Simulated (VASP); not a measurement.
Data:

```yaml
crystal:
  lattice:
    - [0.00000, 2.94415, 2.94415]
    - [2.94415, 0.00000, 2.94415]
    - [2.94415, 2.94415, 0.00000]
  atoms:
    - { symbol: Hg, position: [0.00000, 0.00000, 0.00000] }
    - { symbol: S, position: [0.25000, 0.25000, 0.25000] }
```

Calculation: optB86b-vdW, VASP's PBE PAW potentials (set 64) (plane waves; VASP). Run with 520 eV cut-off, 11×11×11 Γ-centred mesh, first-order Methfessel-Paxton smearing of 0.10 eV, potentials Hg S.

Problem. Give the stress tensor in GPa (positive for a compressed cell).

Solution. 
```
1.82  0.00  0.00
0.00  1.82  0.00
0.00  0.00  1.82
```
The pressure is its mean diagonal, 1.82 GPa.

The compound is HgS in the zinc blende structure, metacinnabar; cinnabar is the stable form. This cell is one point of a volume scan, at 0.97 of the reference volume.
